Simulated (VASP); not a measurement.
Output of a VASP run:

OSZICAR:
```
       N       E                     dE             d eps       ncg     rms          rms(c)
DAV:   1     0.933513521412E+02    0.93351E+02   -0.86063E+03   754   0.146E+03
DAV:   2     0.476833324090E+01   -0.88583E+02   -0.86418E+02   769   0.315E+02
DAV:   3    -0.185352237567E+01   -0.66219E+01   -0.65687E+01   954   0.837E+01
DAV:   4    -0.201771470640E+01   -0.16419E+00   -0.16416E+00   888   0.143E+01
DAV:   5    -0.202389229423E+01   -0.61776E-02   -0.61775E-02  1066   0.257E+00    0.345E+00
DAV:   6    -0.178833264826E+01    0.23556E+00   -0.26637E-01   914   0.233E+00    0.195E+00
DAV:   7    -0.172857036486E+01    0.59762E-01   -0.23707E-01   849   0.343E+00    0.455E-01
DAV:   8    -0.173100681754E+01   -0.24365E-02   -0.12946E-02   930   0.156E+00    0.176E-01
DAV:   9    -0.173127976596E+01   -0.27295E-03   -0.84280E-04   874   0.407E-01    0.227E-02
DAV:  10    -0.173129298310E+01   -0.13217E-04   -0.48719E-05   949   0.517E-02    0.849E-03
DAV:  11    -0.173129794095E+01   -0.49578E-05   -0.11560E-05   822   0.268E-02    0.343E-03
DAV:  12    -0.173129800402E+01   -0.63067E-07   -0.22413E-07   883   0.524E-03
   1 F= -.17312980E+01 E0= -.17313192E+01  d E =0.634986E-04
```

File OUTCAR:
```
------------------------ aborting loop because EDIFF is reached ----------------------------------------
  FORCE on cell =-STRESS in cart. coord.  units (eV):
  Direction    XX          YY          ZZ          XY          YZ          ZX
  --------------------------------------------------------------------------------------
  Total        1.3744467      1.3744467      1.3744467      0.0000000     -0.0000000      0.0000000
  in kB       30.3518095     30.3518095     30.3518095      0.0000000     -0.0000000      0.0000000
  external PRESSURE =      30.3518095 kB  Pullay stress =       0.0000000 kB
  volume of cell :       72.55
      direct lattice vectors                 reciprocal lattice vectors
     0.000000000  3.310355454  3.310355454    -0.151041182  0.151041182  0.151041182
     3.310355454  0.000000000  3.310355454     0.151041182 -0.151041182  0.151041182
     3.310355454  3.310355454  0.000000000     0.151041182  0.151041182 -0.151041182
  FREE ENERGIE OF THE ION-ELECTRON SYSTEM (eV)
  ---------------------------------------------------
  free  energy   TOTEN  =        -1.7312980040 eV

  energy  without entropy=       -1.7313615026  energy(sigma->0) =       -1.73131917
```
(Selected blocks of OUTCAR.)

**POSCAR**
```
Mg2Sn
1
    0.0000000000     3.3103554535     3.3103554535
    3.3103554535     0.0000000000     3.3103554535
    3.3103554535     3.3103554535     0.0000000000
Mg Sn
2 1
Direct
  0.2500000000   0.2500000000   0.2500000000
  0.7500000000   0.7500000000   0.7500000000
  0.0000000000   1.0000000000   1.0000000000
```

**Question.** Reconstruct the remaining input files.

**Answer.** This is not unique; one that fits is the input of the run itself, vdW-DF-cx, plane waves, VASP's PBE PAW potentials (set 64).

### KPOINTS
```
Automatic mesh
0
Gamma
8 8 8
0 0 0
```

INCAR:
```
SYSTEM = Mg2Sn
PREC = Accurate
ENCUT = 520
EDIFF = 1E-7
NELM = 100
ALGO = Normal
LREAL = .FALSE.
LASPH = .TRUE.
ISMEAR = 1
SIGMA = 0.1
GGA = CX
LUSE_VDW = .TRUE.
AGGAC = 0.0
LMAXMIX = 4
LWAVE = .FALSE.
LCHARG = .FALSE.
ISIF = 2
```

POTCAR, in this order: Mg Sn_d (PBE.64 set). Program: vasp_std.

The compound is Mg2Sn in the antifluorite structure. This cell is one point of a volume scan, at 0.94 of the reference volume.
